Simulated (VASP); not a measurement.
Method: PBE GGA, VASP's PBE PAW potentials (set 64) (plane waves; VASP 6.6.1).

The input files of a VASP run:

### INCAR
```
SYSTEM = MoSe2
PREC = Accurate
ENCUT = 400
EDIFF = 1E-6
NELM = 100
ALGO = Normal
LREAL = .FALSE.
LASPH = .TRUE.
ISMEAR = 0
SIGMA = 0.05
GGA = PE
LMAXMIX = 4
LWAVE = .FALSE.
LCHARG = .TRUE.
```

### POSCAR
```
MoSe2
1
    3.3172455419     0.0000000000     0.0000000000
   -1.6586227710     2.8728185835    -0.0000000000
   -0.0000000000    -0.0000000000    23.4166274390
Mo Se
2 4
Direct
  0.6666670000   0.3333330000   0.1505737666
  0.3333330000   0.6666670000   0.8494262334
  0.3333330000   0.6666670000   0.2219529054
  0.6666670000   0.3333330000   0.7780470946
  0.6666670000   0.3333330000   0.9208073511
  0.3333330000   0.6666670000   0.0791926489
```

### KPOINTS
```
Automatic
0
G
 7 7 1
0 0 0
```

POTCAR, in this order: Mo_sv Se (PBE.64 set). Program: vasp_std.

What VASP printed:

**OSZICAR**
```
       N       E                     dE             d eps       ncg     rms          rms(c)
DAV:   1     0.358041097276E+03    0.35804E+03   -0.24792E+04   624   0.117E+03
DAV:   2    -0.154928569969E+02   -0.37353E+03   -0.36612E+03   623   0.300E+02
DAV:   3    -0.411980677453E+02   -0.25705E+02   -0.25440E+02   616   0.676E+01
DAV:   4    -0.420328979596E+02   -0.83483E+00   -0.83091E+00   644   0.118E+01
DAV:   5    -0.420530608382E+02   -0.20163E-01   -0.20127E-01   658   0.172E+00    0.242E+01
DAV:   6    -0.408042142764E+02    0.12488E+01   -0.18101E+01   548   0.213E+01    0.746E+00
DAV:   7    -0.404189791479E+02    0.38524E+00   -0.12112E+01   527   0.157E+01    0.688E+00
DAV:   8    -0.399757924915E+02    0.44319E+00   -0.18636E+00   653   0.705E+00    0.164E+00
DAV:   9    -0.399816933338E+02   -0.59008E-02   -0.25495E-01   662   0.219E+00    0.104E+00
DAV:  10    -0.399725167833E+02    0.91766E-02   -0.49342E-02   697   0.117E+00    0.188E-01
DAV:  11    -0.399721230244E+02    0.39376E-03   -0.19878E-03   602   0.239E-01    0.556E-02
DAV:  12    -0.399719163436E+02    0.20668E-03   -0.34445E-04   625   0.880E-02    0.299E-02
DAV:  13    -0.399717184613E+02    0.19788E-03   -0.32310E-04   587   0.797E-02    0.206E-02
DAV:  14    -0.399717093088E+02    0.91525E-05   -0.65739E-05   633   0.358E-02    0.816E-03
DAV:  15    -0.399717632751E+02   -0.53966E-04   -0.30507E-05   539   0.211E-02    0.791E-03
DAV:  16    -0.399718436115E+02   -0.80336E-04   -0.88602E-06   537   0.112E-02    0.580E-03
DAV:  17    -0.399719198628E+02   -0.76251E-04   -0.58620E-06   507   0.937E-03    0.218E-03
DAV:  18    -0.399719808136E+02   -0.60951E-04   -0.18904E-06   456   0.426E-03    0.257E-03
DAV:  19    -0.399720147467E+02   -0.33933E-04   -0.18670E-06   466   0.354E-03    0.999E-04
DAV:  20    -0.399720195202E+02   -0.47734E-05   -0.19553E-07   424   0.168E-03    0.518E-04
DAV:  21    -0.399720217459E+02   -0.22258E-05   -0.18544E-07   410   0.142E-03    0.167E-04
DAV:  22    -0.399720219594E+02   -0.21344E-06   -0.20725E-08   395   0.521E-04
   1 F= -.39972022E+02 E0= -.39972022E+02  d E =-.550638E-27
```

**OUTCAR**
```
------------------------ aborting loop because EDIFF is reached ----------------------------------------
  FORCE on cell =-STRESS in cart. coord.  units (eV):
  Direction    XX          YY          ZZ          XY          YZ          ZX
  --------------------------------------------------------------------------------------
  Total        0.0656714      0.0656714     -0.0640552     -0.0000000      0.0000000     -0.0000000
  in kB        0.4714944      0.4714943     -0.4598907     -0.0000000      0.0000000     -0.0000000
  external PRESSURE =       0.1610327 kB  Pullay stress =       0.0000000 kB
  volume of cell :      223.16
      direct lattice vectors                 reciprocal lattice vectors
     3.317245542  0.000000000  0.000000000     0.301454923  0.174045101  0.000000000
    -1.658622771  2.872818583  0.000000000     0.000000000  0.348090202  0.000000000
     0.000000000  0.000000000 23.416627439     0.000000000  0.000000000  0.042704698
  FREE ENERGIE OF THE ION-ELECTRON SYSTEM (eV)
  ---------------------------------------------------
  free  energy   TOTEN  =       -39.9720219594 eV

  energy  without entropy=      -39.9720219594  energy(sigma->0) =      -39.97202196
```
(Selected blocks of OUTCAR.)

The cell holds a wide vacuum, so values per volume refer to the whole cell.

The cell is a sheet with vacuum, built from a database entry that may be metastable or hypothetical.
